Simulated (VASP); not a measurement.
# LaTiO3 (Pm-3m) in VASP: single point with PBEsol+U

Aim: the single point of LaTiO3 with PBEsol+U.

All numbers are computed with VASP 6.6.1; they aren't measurements. Logs are shortened: lines on timing, memory, paths and dates and some standing lists are left out, and cuts for length are marked.

### 1 The cell of the first run

It takes space group Pm-3m (No. 221, cubic). Conventional cell: a = 3.920 Å, b = 3.920 Å, c = 3.920 Å, α = 90.00°, β = 90.00°, γ = 90.00°. Within 3.7 Å of La (site symmetry m-3m) lie 12 O at 2.77 Å and 8 Ti at 3.39 Å. Within 2.6 Å of Ti (site symmetry m-3m) lie 6 O at 1.96 Å. O (site symmetry 4/mmm) has 2 Ti at 1.96 Å within 2.6 Å.

### 2 Single point, PBEsol+U, collinear spin

INCAR reads:

```
PREC = Accurate
ENCUT = 910
EDIFF = 1E-6
ISMEAR = 0
SIGMA = 0.05
LREAL = F
LASPH = T
NELM = 200
ALGO = Normal
ISIF = 2
LWAVE = F
LCHARG = F
ISPIN = 2
MAGMOM = 0 1 0 0 0
LORBIT = 11
LMAXMIX = 6
LDAU = T
LDAUTYPE = 1
LDAUL = -1 2 -1
LDAUU = 0 4 0
LDAUJ = 0 0.7 0
LDAUPRINT = 1
GGA = PS
NBANDS = 32
GGA_COMPAT = F
```

KPOINTS reads:

```
Automatic mesh
0
Gamma
  5 5 5
```

POSCAR reads:

```
LaTiO3
1.0
    3.9200046000      0.0000000000      0.0000000000
    0.0000000000      3.9200046000      0.0000000000
    0.0000000000      0.0000000000      3.9200046000
La Ti O
1 1 3
Direct
    0.0000000000      0.0000000000      0.0000000000
    0.5000000000      0.5000000000      0.5000000000
    0.0000000000      0.5000000000      0.5000000000
    0.5000000000      0.5000000000      0.0000000000
    0.5000000000      0.0000000000      0.5000000000
```

Potentials or basis: VASP PAW PBE potentials, release 64 (La, Ti_sv, O_h).

Started as:

```console
$ cat potpaw_PBE.64/La/POTCAR potpaw_PBE.64/Ti_sv/POTCAR potpaw_PBE.64/O_h/POTCAR > POTCAR
$ mpirun -np 1 vasp_std > vasp.out
```

OUTCAR:

```text
PREC = Accurate
   ENCUT = 910
   EDIFF = 1E-6
   ISMEAR = 0
   LREAL = F
   LASPH = T
   NELM = 200
   ISIF = 2
   ISPIN = 2
   LORBIT = 11
   GGA = PS

 ion  position               nearest neighbor table
   1  0.000  0.000  0.000-
   2  0.500  0.500  0.500-   3 1.96   4 1.96   5 1.96   4 1.96   5 1.96   3 1.96
   3  0.000  0.500  0.500-   2 1.96   2 1.96
   4  0.500  0.500  0.000-   2 1.96   2 1.96
   5  0.500  0.000  0.500-   2 1.96   2 1.96

  LATTYP: Found a simple cubic cell.
 ALAT       =     3.9200046000

  Lattice vectors:

 A1 = (   3.9200046000,   0.0000000000,   0.0000000000)
 A2 = (   0.0000000000,   3.9200046000,   0.0000000000)
 A3 = (   0.0000000000,   0.0000000000,   3.9200046000)

Analysis of symmetry for initial positions (statically):
=====================================================================
 Subroutine PRICEL returns:
 Original cell was already a primitive cell.

 Routine SETGRP: Setting up the symmetry group for a
 simple cubic supercell.

 Subroutine GETGRP returns: Found 48 space group operations
 (whereof 48 operations were pure point group operations)
 out of a pool of 48 trial point group operations.

The static configuration has the point symmetry O_h .

Analysis of symmetry for dynamics (positions and initial velocities):
=====================================================================
 Subroutine PRICEL returns:
 Original cell was already a primitive cell.

 Routine SETGRP: Setting up the symmetry group for a
 simple cubic supercell.

 Subroutine GETGRP returns: Found 48 space group operations
 (whereof 48 operations were pure point group operations)
 out of a pool of 48 trial point group operations.

The dynamic configuration has the point symmetry O_h .

Analysis of structural, dynamic, and magnetic symmetry:
=====================================================================
 Subroutine PRICEL returns:
 Original cell was already a primitive cell.

 Routine SETGRP: Setting up the symmetry group for a
 simple cubic supercell.

 Subroutine GETGRP returns: Found 48 space group operations
 (whereof 48 operations were pure point group operations)
 out of a pool of 48 trial point group operations.

The overall configuration has the point symmetry O_h .

 Subroutine INISYM returns: Found 48 space group operations
 (whereof 48 operations are pure point group operations),
 and found     1 'primitive' translations

----------------------------------------------------------------------------------------

                                     Primitive cell

  volume of cell :      60.2365

  direct lattice vectors                    reciprocal lattice vectors
     3.920004600  0.000000000  0.000000000     0.255101741  0.000000000  0.000000000
     0.000000000  3.920004600  0.000000000     0.000000000  0.255101741  0.000000000
     0.000000000  0.000000000  3.920004600     0.000000000  0.000000000  0.255101741

  length of vectors
     3.920004600  3.920004600  3.920004600     0.255101741  0.255101741  0.255101741

  position of ions in fractional coordinates (direct lattice)
     0.000000000  0.000000000  0.000000000
     0.500000000  0.500000000  0.500000000
     0.000000000  0.500000000  0.500000000
     0.500000000  0.500000000  0.000000000
     0.500000000  0.000000000  0.500000000

  ion indices of the primitive-cell ions
   primitive index   ion index
                 1           1
                 2           2
                 3           3
                 4           4
                 5           5

----------------------------------------------------------------------------------------

 KPOINTS: Automatic mesh

Automatic generation of k-mesh.
 Grid dimensions read from file:
 generate k-points for:    5    5    5

 Generating k-lattice:

  Cartesian coordinates                     Fractional coordinates (reciprocal lattice)
     0.051020348  0.000000000  0.000000000     0.200000000  0.000000000  0.000000000
     0.000000000  0.051020348  0.000000000     0.000000000  0.200000000  0.000000000
     0.000000000  0.000000000  0.051020348     0.000000000  0.000000000  0.200000000

[... 30 lines left out ...]
   NGXF,Y,Z  is equivalent  to a cutoff of  33.93, 33.93, 33.93 a.u.
 SYSTEM =  unknown system
   PREC   = accura    normal or accurate (medium, high low for compatibility)
   ISTART =      0    job   : 0-new  1-cont  2-samecut
   ICHARG =      2    charge: 1-file 2-atom 10-const
   ISPIN  =      2    spin polarized calculation?
   LNONCOLLINEAR =      F non collinear calculations
   LSORBIT =      F    spin-orbit coupling
   LASPH  =      T    aspherical Exc in radial PAW
   ENCUT  =  910.0 eV  66.88 Ry    8.18 a.u.   9.64  9.64  9.64*2*pi/ulx,y,z
   NELM   =    200;   NELMIN=  2; NELMDL= -5     # of ELM steps
   EDIFF  = 0.1E-05   stopping-criterion for ELM
   LREAL  =      F    real-space projection
   EDIFFG = 0.1E-04   stopping-criterion for IOM
   NSW    =      0    number of steps for IOM
   IBRION =     -1    ionic relax: 0-MD 1-quasi-New 2-CG
   NFREE  =      0    steps in history (QN), initial steepest desc. (CG)
   ISIF   =      2    stress and relaxation
   ISYM   =      2    0-nonsym 1-usesym 2-fastsym
   POTIM  = 0.5000    time-step for ionic-motion
   TEBEG  =    0.0;   TEEND  =   0.0 temperature during run
   PSTRESS=    0.0 pullay stress
   NELECT =      41.0000    total number of electrons
   NUPDOWN=      -1.0000    fix difference up-down
   EMIN   =  10.00;   EMAX   =-10.00  energy-range for DOS
   EFERMI =   0.00;   METHOD = LEGACY
   ISMEAR =     0;   SIGMA  =   0.05  broadening in eV -4-tet -1-fermi 0-gaus
   EFERMI_NEDOS =   21; number of points for ismear=-14 and -15
   IALGO  =     38    algorithm
   IMIX   =      4    mixing-type and parameters
     AMIX     =   0.40;   BMIX     =  1.00
     AMIX_MAG =   1.60;   BMIX_MAG =  1.00
  volume/ion in A,a.u.               =      12.05        81.30
  Fermi-wavevector in a.u.,A,eV,Ry     =   1.440068  2.721333 28.215689  2.073795
  Thomas-Fermi vector in A             =   2.558853
   LORBIT       =     11    0 simple, 1 ext, 2 COOP (PROOUT), +10 PAW based schemes
 LDA+U is selected, type is set to LDAUTYPE =  1
   angular momentum for each species LDAUL =    -1    2   -1
   U (eV)           for each species LDAUU =   0.0  4.0  0.0
   J (eV)           for each species LDAUJ =   0.0  0.7  0.0
   GGA     = PS    functional components
   LHFCALC =     F    Hartree Fock is set to
   AEXX    =    0.0000 exact exchange contribution
   IVDW    =     0    specifies the selected vdW correction
   LEPSILON=     F    determine dielectric tensor
   LRPA    =     F    only Hartree local field effects (RPA)
 spin polarized calculation
 Gauss-broadening in eV      SIGMA  =   0.05
  energy-cutoff  :      910.00
  volume of cell :       60.24
 maximum number of plane-waves:      3791
 NGX is ok and might be reduce to    40
   NGX = 19   NGY = 19   NGZ = 19

 number of electron      41.0000017 magnetization      -0.0317543

atom =   2  type =  2  l = 2

 onsite density matrix

spin component  1

  0.2529  0.0000  0.0000 -0.0000  0.0000
  0.0000  0.2529  0.0000 -0.0000  0.0000
  0.0000  0.0000  0.2164  0.0000 -0.0000
 -0.0000 -0.0000  0.0000  0.2529  0.0000
  0.0000  0.0000 -0.0000  0.0000  0.2164

spin component  2

  0.0907 -0.0000  0.0000  0.0000  0.0000
 -0.0000  0.0907  0.0000  0.0000  0.0000
  0.0000  0.0000  0.2124  0.0000 -0.0000
  0.0000  0.0000  0.0000  0.0907 -0.0000
  0.0000  0.0000 -0.0000 -0.0000  0.2124

 occupancies and eigenvectors

  o =  0.0907  v =  0.0000  0.0000  0.0000  0.0000  0.0000  0.0000  0.9036 -0.0000 -0.4283  0.0000      0.0000  0.0000  0.0000  0.0000  0.0000  0.0000  0.0000  0.0000  0.0000  0.0000
  o =  0.0907  v =  0.0000  0.0000  0.0000  0.0000  0.0000  0.0000  0.4283  0.0000  0.9036  0.0000      0.0000  0.0000  0.0000  0.0000  0.0000  0.0000  0.0000  0.0000  0.0000  0.0000
  o =  0.0907  v =  0.0000  0.0000  0.0000  0.0000  0.0000  1.0000  0.0000  0.0000  0.0000  0.0000      0.0000  0.0000  0.0000  0.0000  0.0000  0.0000  0.0000  0.0000  0.0000  0.0000
  o =  0.2124  v =  0.0000  0.0000  0.0000  0.0000  0.0000  0.0000 -0.0000  0.0110 -0.0000  0.9999      0.0000  0.0000  0.0000  0.0000  0.0000  0.0000  0.0000  0.0000  0.0000  0.0000
  o =  0.2124  v =  0.0000  0.0000  0.0000  0.0000  0.0000  0.0000 -0.0000 -0.9999  0.0000  0.0110      0.0000  0.0000  0.0000  0.0000  0.0000  0.0000  0.0000  0.0000  0.0000  0.0000
  o =  0.2164  v =  0.0000  0.0000 -0.0033 -0.0000  1.0000  0.0000  0.0000  0.0000  0.0000  0.0000      0.0000  0.0000  0.0000  0.0000  0.0000  0.0000  0.0000  0.0000  0.0000  0.0000
  o =  0.2164  v =  0.0000 -0.0000 -1.0000  0.0000 -0.0033  0.0000  0.0000  0.0000  0.0000  0.0000      0.0000  0.0000  0.0000  0.0000  0.0000  0.0000  0.0000  0.0000  0.0000  0.0000
  o =  0.2529  v =  0.0000  0.9965 -0.0000  0.0839 -0.0000  0.0000  0.0000  0.0000  0.0000  0.0000      0.0000  0.0000  0.0000  0.0000  0.0000  0.0000  0.0000  0.0000  0.0000  0.0000
  o =  0.2529  v =  0.0000  0.0839 -0.0000 -0.9965 -0.0000  0.0000  0.0000  0.0000  0.0000  0.0000      0.0000  0.0000  0.0000  0.0000  0.0000  0.0000  0.0000  0.0000  0.0000  0.0000
  o =  0.2529  v =  1.0000  0.0000  0.0000  0.0000  0.0000  0.0000  0.0000  0.0000  0.0000  0.0000      0.0000  0.0000  0.0000  0.0000  0.0000  0.0000  0.0000  0.0000  0.0000  0.0000

 number of electron      41.0000011 magnetization       0.7305596

 Free energy of the ion-electron system (eV)
  ---------------------------------------------------
  ext. energy  EPLUGINS =         0.00000000
  ---------------------------------------------------
  free energy    TOTEN  =       -43.21805966 eV

  energy without entropy =      -43.21703382  energy(sigma->0) =      -43.21754674

 E-fermi :  11.3242     XC(G=0): -11.9700

 val. band max:       11.2566401095   @ k =   0.4000   0.0000   0.0000
 cond. band min:      11.3343379446   @ k =   0.2000   0.2000   0.2000
 fundamental gap:      0.0776978351
 Fermi energy:        11.3242481475

 spin component 1

 k-point     1 :       0.0000    0.0000    0.0000
  band No.  band energies     occupation
      1     -47.6668      1.00000
      2     -24.0899      1.00000
      3     -24.0899      1.00000
      4     -24.0899      1.00000
      5     -22.7532      1.00000
      6      -9.5661      1.00000
[... 339 lines left out ...]
     31      13.5745      0.00000
     32      13.5784      0.00000
 Fermi energy:        11.3242481475

 spin component 2

 k-point     1 :       0.0000    0.0000    0.0000
  band No.  band energies     occupation
      1     -47.1736      1.00000
      2     -23.5983      1.00000
      3     -23.5983      1.00000
      4     -23.5983      1.00000
      5     -22.6902      1.00000
      6      -9.5536      1.00000
[... 339 lines left out ...]
     31      14.2418      0.00000
     32      14.2419      0.00000

------------------------ aborting loop because EDIFF is reached ----------------------------------------

  FORCE on cell =-STRESS in cart. coord.  units (eV):
  Direction    XX          YY          ZZ          XY          YZ          ZX
  --------------------------------------------------------------------------------------
  -------------------------------------------------------------------------------------
  Total        0.7658796      0.7658796      0.7658796      0.0000000      0.0000000     -0.0000000
  in kB       20.3709522     20.3709522     20.3709522      0.0000000      0.0000000     -0.0000000
  external PRESSURE =      20.3709522 kB  Pullay stress =       0.0000000 kB

 VOLUME and BASIS-vectors are now :
 -----------------------------------------------------------------------------
  energy-cutoff  :      910.00
  volume of cell :       60.24
      direct lattice vectors                 reciprocal lattice vectors
     3.920004600  0.000000000  0.000000000     0.255101741  0.000000000  0.000000000
     0.000000000  3.920004600  0.000000000     0.000000000  0.255101741  0.000000000
     0.000000000  0.000000000  3.920004600     0.000000000  0.000000000  0.255101741

 POSITION                                       TOTAL-FORCE (eV/Angst)
 -----------------------------------------------------------------------------------
      0.00000      0.00000      0.00000         0.000000      0.000000      0.000000
      1.96000      1.96000      1.96000         0.000000      0.000000      0.000000
      0.00000      1.96000      1.96000         0.000000      0.000000      0.000000
      1.96000      1.96000      0.00000         0.000000      0.000000      0.000000
      1.96000      0.00000      1.96000         0.000000      0.000000      0.000000
 -----------------------------------------------------------------------------------
    total drift:                                0.000000      0.000000     -0.000000

  FREE ENERGIE OF THE ION-ELECTRON SYSTEM (eV)
  ---------------------------------------------------
  free  energy   TOTEN  =       -43.2180596649 eV

  energy  without entropy=      -43.2170338179  energy(sigma->0) =      -43.21754674

 total charge

# of ion       s       p       d       f       tot
--------------------------------------------------
    1        2.010   5.660   0.530   0.244   8.444
    2        2.225   6.312   1.857   0.000  10.395
    3        1.035   2.329   0.000   0.000   3.363
    4        1.035   2.329   0.000   0.000   3.363
    5        1.035   2.329   0.000   0.000   3.363
--------------------------------------------------
tot          7.339  18.958   2.387   0.244  28.928

 magnetization (x)

# of ion       s       p       d       f       tot
--------------------------------------------------
    1        0.003  -0.002   0.059   0.064   0.123
    2        0.004   0.005   0.492   0.000   0.501
    3       -0.000  -0.011   0.000   0.000  -0.012
    4       -0.000  -0.011   0.000   0.000  -0.012
    5       -0.000  -0.011   0.000   0.000  -0.012
--------------------------------------------------
tot          0.005  -0.031   0.551   0.064   0.589
```

Wall time 2.3 min (1 thread of Intel Xeon Platinum 8175M at 2.50GHz (Skylake/Cascade Lake), shared host); peak memory 0.35 GiB.

Results:

- Free energy: -43.2181 eV
- Pressure: 2.0 GPa
- Net moment: 0.73 μB per cell
- Site moments: La +0.12; Ti +0.50; O -0.01 μB
- Valence electrons inside the program's atomic spheres: La 8.44; Ti 10.39; O 3.36

Eigenvalues of the final occupation matrices:
```csv
site,spin,trace,eigenvalues
site 2 d,1,1.19,0.22 0.22 0.25 0.25 0.25
site 2 d,2,0.70,0.09 0.09 0.09 0.21 0.21
```

Caveat: the cutoff is under 1.25 times the usual one of these potentials, so pressure, stress and relaxed cells hold a basis-set (Pulay) error; the PAW data sets were made with another functional, which shifts forces and pressure a little; spin-orbit coupling is left out, which moves the levels of the heavy elements.
